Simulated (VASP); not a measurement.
# PIr2 (Fm-3m) in VASP: single point with PBEsol

Aim: the single point of PIr2 with PBEsol.

Everything below comes from runs of VASP 6.6.1. Logs are shortened: lines on timing, memory, paths and dates and some standing lists are left out, and cuts for length are marked.

### Step 1. The cell of the first run

The structure is cubic, space group Fm-3m (No. 225). The conventional cell has a = 5.587 Å, b = 5.587 Å, c = 5.587 Å, α = 90.00°, β = 90.00°, γ = 90.00°. Ir (site symmetry -43m) has 4 P at 2.42 Å and 6 Ir at 2.79 Å within 3.2 Å. P (site symmetry m-3m) has 8 Ir at 2.42 Å within 3.2 Å.

### Step 2. Single point, PBEsol, non-collinear spin, zero start, spin-orbit coupling (14.53 Å³/atom)

Contents of INCAR:

```
SYSTEM = PIr2
ALGO = Normal
EDIFF = 1E-6
ENCUT = 560
GGA = PS
GGA_COMPAT = .False.
ISIF = 2
ISMEAR = 0
LASPH = .True.
LCHARG = .True.
LMAXMIX = 4
LORBIT = 11
LORBMOM = .True.
LREAL = .False.
LSORBIT = .True.
LVHAR = .True.
LWAVE = .False.
MAGMOM = 0 0 0 0 0 0 0 0 0
NBANDS = 52
NELM = 200
PREC = Accurate
SIGMA = 0.05
```

Contents of KPOINTS:

```
k-points
0
Gamma
  12 12 12
  0 0 0
```

Contents of POSCAR:

```
PIr2
1.0
    0.0000000000      2.7933780190      2.7933780190
    2.7933780190      0.0000000000      2.7933780190
    2.7933780190      2.7933780190      0.0000000000
Ir P
2 1
Direct
    0.2500000000      0.2500000000      0.2500000000
    0.7500000000      0.7500000000      0.7500000000
    0.0000000000      0.0000000000      0.0000000000
```

Potentials or basis: VASP PAW PBE potentials, release 64 (Ir_sv_GW, P).

Run with:

```sh
$ cat potpaw_PBE.64/Ir_sv_GW/POTCAR potpaw_PBE.64/P/POTCAR > POTCAR
$ mpirun -np 1 vasp_ncl > vasp.out
```

OUTCAR:

```text
SYSTEM = PIr2
   EDIFF = 1E-6
   ENCUT = 560
   GGA = PS
   ISIF = 2
   ISMEAR = 0
   LASPH = .True.
   LORBIT = 11
   LREAL = .False.
   LSORBIT = .True.
   NELM = 200
   PREC = Accurate

 ion  position               nearest neighbor table
   1  0.250  0.250  0.250-   3 2.42   3 2.42   3 2.42   3 2.42   2 2.79   2 2.79   2 2.79   2 2.79
                             2 2.79   2 2.79
   2  0.750  0.750  0.750-   3 2.42   3 2.42   3 2.42   3 2.42   1 2.79   1 2.79   1 2.79   1 2.79
                             1 2.79   1 2.79
   3  0.000  0.000  0.000-   2 2.42   2 2.42   2 2.42   1 2.42   2 2.42   1 2.42   1 2.42   1 2.42

  LATTYP: Found a face centered cubic cell.
 ALAT       =     5.5867560380

  Lattice vectors:

 A1 = (   0.0000000000,   2.7933780190,   2.7933780190)
 A2 = (   2.7933780190,   0.0000000000,   2.7933780190)
 A3 = (   2.7933780190,   2.7933780190,   0.0000000000)

Analysis of symmetry for initial positions (statically):
=====================================================================
 Subroutine PRICEL returns:
 Original cell was already a primitive cell.

 Routine SETGRP: Setting up the symmetry group for a
 face centered cubic supercell.

 Subroutine GETGRP returns: Found 48 space group operations
 (whereof 48 operations were pure point group operations)
 out of a pool of 48 trial point group operations.

The static configuration has the point symmetry O_h .

Analysis of symmetry for dynamics (positions and initial velocities):
=====================================================================
 Subroutine PRICEL returns:
 Original cell was already a primitive cell.

 Routine SETGRP: Setting up the symmetry group for a
 face centered cubic supercell.

 Subroutine GETGRP returns: Found 48 space group operations
 (whereof 48 operations were pure point group operations)
 out of a pool of 48 trial point group operations.

The dynamic configuration has the point symmetry O_h .

Analysis of structural, dynamic, and magnetic symmetry:
=====================================================================
 Subroutine PRICEL returns:
 Original cell was already a primitive cell.

 Routine SETGRP: Setting up the symmetry group for a
 face centered cubic supercell.

 Subroutine GETGRP returns: Found 48 space group operations
 (whereof 48 operations were pure point group operations)
 out of a pool of 48 trial point group operations.

The overall configuration has the point symmetry O_h .

 Subroutine INISYM returns: Found 48 space group operations
 (whereof 48 operations are pure point group operations),
 and found     1 'primitive' translations

----------------------------------------------------------------------------------------

                                     Primitive cell

  volume of cell :      43.5932

  direct lattice vectors                    reciprocal lattice vectors
     0.000000000  2.793378019  2.793378019    -0.178994750  0.178994750  0.178994750
     2.793378019  0.000000000  2.793378019     0.178994750 -0.178994750  0.178994750
     2.793378019  2.793378019  0.000000000     0.178994750  0.178994750 -0.178994750

  length of vectors
     3.950433079  3.950433079  3.950433079     0.310028001  0.310028001  0.310028001

  position of ions in fractional coordinates (direct lattice)
     0.250000000  0.250000000  0.250000000
     0.750000000  0.750000000  0.750000000
     0.000000000  0.000000000  0.000000000

  ion indices of the primitive-cell ions
   primitive index   ion index
                 1           1
                 2           2
                 3           3

----------------------------------------------------------------------------------------

 KPOINTS: k-points

Automatic generation of k-mesh.
 Grid dimensions read from file:
 generate k-points for:   12   12   12

 Generating k-lattice:

  Cartesian coordinates                     Fractional coordinates (reciprocal lattice)
    -0.014916229  0.014916229  0.014916229     0.083333333  0.000000000  0.000000000
     0.014916229 -0.014916229  0.014916229     0.000000000  0.083333333  0.000000000
     0.014916229  0.014916229 -0.014916229     0.000000000  0.000000000  0.083333333

  Length of vectors
     0.025835667  0.025835667  0.025835667

  Shift w.r.t. Gamma in fractional coordinates (k-lattice)
     0.000000000  0.000000000  0.000000000

 Subroutine IBZKPT returns following result:
 ===========================================

 Found     72 irreducible k-points:

 Following reciprocal coordinates:
[... 59 lines left out ...]
   ISMEAR =     0;   SIGMA  =   0.05  broadening in eV -4-tet -1-fermi 0-gaus
   EFERMI_NEDOS =   21; number of points for ismear=-14 and -15
   IALGO  =     38    algorithm
   IMIX   =      4    mixing-type and parameters
     AMIX     =   0.40;   BMIX     =  1.00
     AMIX_MAG =   1.60;   BMIX_MAG =  1.00
  volume/ion in A,a.u.               =      14.53        98.06
  Fermi-wavevector in a.u.,A,eV,Ry     =   1.577454  2.980955 33.856201  2.488361
  Thomas-Fermi vector in A             =   2.678134
   LORBIT       =     11    0 simple, 1 ext, 2 COOP (PROOUT), +10 PAW based schemes
   GGA     = PS    functional components
   LHFCALC =     F    Hartree Fock is set to
   AEXX    =    0.0000 exact exchange contribution
   IVDW    =     0    specifies the selected vdW correction
   LEPSILON=     F    determine dielectric tensor
   LRPA    =     F    only Hartree local field effects (RPA)
 Gauss-broadening in eV      SIGMA  =   0.05
  energy-cutoff  :      560.00
  volume of cell :       43.59
 maximum number of plane-waves:      2726
   NGX = 15   NGY = 15   NGZ = 15

 number of electron      39.0000000 magnetization       0.0000000      0.0000000      0.0000000

 number of electron      39.0000001 magnetization      -0.0000000     -0.0000000     -0.0000000

 number of electron      39.0000001 magnetization       0.0000000      0.0000000     -0.0000000

 number of electron      39.0000001 magnetization      -0.0000000      0.0000000     -0.0000000

 Free energy of the ion-electron system (eV)
  ---------------------------------------------------
  ext. energy  EPLUGINS =         0.00000000
  ---------------------------------------------------
  free energy    TOTEN  =       -31.84057916 eV

  energy without entropy =      -31.83887682  energy(sigma->0) =      -31.83972799

 E-fermi :  11.1018     XC(G=0): -13.3300

 val. band max:       11.0931761435   @ k =   0.1667   0.0833   0.0000
 cond. band min:      11.1308018840   @ k =   0.4167   0.3333   0.0000
 fundamental gap:      0.0376257405
 Fermi energy:        11.1018103885

 k-point     1 :       0.0000    0.0000    0.0000
  band No.  band energies     occupation
      1     -81.2602      1.00000
      2     -81.2602      1.00000
      3     -81.2146      1.00000
      4     -81.2146      1.00000
      5     -46.5049      1.00000
      6     -46.5049      1.00000
[... 1285 lines left out ...]
     50      19.5033      0.00000
     51      19.9493      0.00000

 [... further k-points ...]

 [bands above 51 left out]

------------------------ aborting loop because EDIFF is reached ----------------------------------------

  FORCE on cell =-STRESS in cart. coord.  units (eV):
  Direction    XX          YY          ZZ          XY          YZ          ZX
  --------------------------------------------------------------------------------------
  -------------------------------------------------------------------------------------
  Total       -2.2909042     -2.2909042     -2.2909042      0.0000000     -0.0000000      0.0000000
  in kB      -84.1973415    -84.1973415    -84.1973415      0.0000000     -0.0000000      0.0000000
  external PRESSURE =     -84.1973415 kB  Pullay stress =       0.0000000 kB

 VOLUME and BASIS-vectors are now :
 -----------------------------------------------------------------------------
  energy-cutoff  :      560.00
  volume of cell :       43.59
      direct lattice vectors                 reciprocal lattice vectors
     0.000000000  2.793378019  2.793378019    -0.178994750  0.178994750  0.178994750
     2.793378019  0.000000000  2.793378019     0.178994750 -0.178994750  0.178994750
     2.793378019  2.793378019  0.000000000     0.178994750  0.178994750 -0.178994750

 POSITION                                       TOTAL-FORCE (eV/Angst)
 -----------------------------------------------------------------------------------
      1.39669      1.39669      1.39669        -0.000000     -0.000000     -0.000000
      4.19007      4.19007      4.19007         0.000000      0.000000      0.000000
      0.00000      0.00000      0.00000        -0.000000     -0.000000     -0.000000
 -----------------------------------------------------------------------------------
    total drift:                                0.000000      0.000000      0.000000

  FREE ENERGIE OF THE ION-ELECTRON SYSTEM (eV)
  ---------------------------------------------------
  free  energy   TOTEN  =       -31.8405791583 eV

  energy  without entropy=      -31.8388768151  energy(sigma->0) =      -31.83972799

 orbital moment (x)

 # of ion     p       d       f       tot
 ------------------------------------------------
  1         0.000   0.000  -0.000   0.000
  2        -0.000   0.000   0.000   0.000
  3        -0.000   0.000   0.000  -0.000
 ------------------------------------------------
           -0.000   0.000  -0.000   0.000

 orbital moment (y)

 # of ion     p       d       f       tot
 ------------------------------------------------
  1         0.000  -0.000   0.000  -0.000
  2         0.000   0.000   0.000   0.000
  3         0.000   0.000   0.000   0.000
 ------------------------------------------------
            0.000  -0.000   0.000  -0.000

 orbital moment (z)

 # of ion     p       d       f       tot
 ------------------------------------------------
  1         0.000   0.000  -0.000  -0.000
  2         0.000   0.000  -0.000  -0.000
  3         0.000   0.000   0.000   0.000
 ------------------------------------------------
            0.000   0.000  -0.000  -0.000

 Spin-Orbit-Coupling matrix elements

 Ion:    1  E_soc:     -3.9818273
 l=   1
     0.0000000    -0.5919095    -0.5919095
    -0.5919095     0.0000000    -0.5919095
    -0.5919095    -0.5919095     0.0000000
 l=   2
     0.0000000    -0.0136899     0.0000000    -0.0136899    -0.0580357
    -0.0136899     0.0000000    -0.0435267    -0.0136899    -0.0145089
     0.0000000    -0.0435267     0.0000000    -0.0435267     0.0000000
    -0.0136899    -0.0136899    -0.0435267     0.0000000    -0.0145089
    -0.0580357    -0.0145089     0.0000000    -0.0145089     0.0000000
 l=   3
     0.0000000    -0.0000006     0.0000000     0.0000000     0.0000000     0.0000009    -0.0000021
    -0.0000006     0.0000000    -0.0000011     0.0000000    -0.0000011    -0.0000017    -0.0000006
     0.0000000    -0.0000011     0.0000000    -0.0000008     0.0000010    -0.0000012     0.0000000
     0.0000000     0.0000000    -0.0000008     0.0000000    -0.0000008     0.0000000     0.0000000
[... 29 lines left out ...]
 l=   2
     0.0000000     0.0000000     0.0000000     0.0000000     0.0000000
     0.0000000     0.0000000     0.0000000     0.0000000     0.0000000
     0.0000000     0.0000000     0.0000000     0.0000000     0.0000000
     0.0000000     0.0000000     0.0000000     0.0000000     0.0000000
     0.0000000     0.0000000     0.0000000     0.0000000     0.0000000
 l=   3
     0.0000000     0.0000000     0.0000000     0.0000000     0.0000000     0.0000000     0.0000000
     0.0000000     0.0000000     0.0000000     0.0000000     0.0000000     0.0000000     0.0000000
     0.0000000     0.0000000     0.0000000     0.0000000     0.0000000     0.0000000     0.0000000
     0.0000000     0.0000000     0.0000000     0.0000000     0.0000000     0.0000000     0.0000000
     0.0000000     0.0000000     0.0000000     0.0000000     0.0000000     0.0000000     0.0000000
     0.0000000     0.0000000     0.0000000     0.0000000     0.0000000     0.0000000     0.0000000
     0.0000000     0.0000000     0.0000000     0.0000000     0.0000000     0.0000000     0.0000000

 total charge

# of ion       s       p       d       f       tot
--------------------------------------------------
    1        3.850   6.111   6.498   0.018  16.477
    2        3.850   6.111   6.498   0.018  16.477
    3        0.947   1.373   0.000   0.000   2.320
--------------------------------------------------
tot          8.647  13.594  12.997   0.036  35.274

 magnetization (x)

# of ion       s       p       d       f       tot
--------------------------------------------------
    1        0.000  -0.000  -0.000  -0.000  -0.000
    2        0.000  -0.000  -0.000  -0.000  -0.000
    3        0.000   0.000   0.000   0.000   0.000
--------------------------------------------------
tot          0.000  -0.000  -0.000  -0.000  -0.000

 magnetization (y)

# of ion       s       p       d       f       tot
--------------------------------------------------
    1        0.000   0.000   0.000  -0.000  -0.000
    2        0.000  -0.000   0.000  -0.000  -0.000
    3        0.000   0.000   0.000   0.000   0.000
--------------------------------------------------
tot          0.000  -0.000   0.000  -0.000  -0.000

 magnetization (z)

# of ion       s       p       d       f       tot
--------------------------------------------------
    1        0.000  -0.000   0.000   0.000  -0.000
    2        0.000  -0.000   0.000   0.000  -0.000
    3       -0.000  -0.000   0.000   0.000  -0.000
--------------------------------------------------
tot         -0.000  -0.000   0.000   0.000  -0.000
```

Wall time 2.8 min (1 thread of AMD EPYC 9R45 (Zen 5), shared host); peak memory 0.42 GiB.

What came out:

```yaml
Free_energy: -31.8406 eV
Pressure: -8.4 GPa
Net_moment: 0.00 μB per cell
Valence_electrons_inside_the_program's_atomic_spheres: Ir 16.48; P 2.32
```

Moments on the atoms (μB; x, y, z):
```
Ir  0.00 0.00 0.00
Ir  0.00 0.00 0.00
P   0.00 0.00 0.00
```

Caveat: the cell stands under tension; the PAW data sets were made with another functional, which shifts forces and pressure a little.
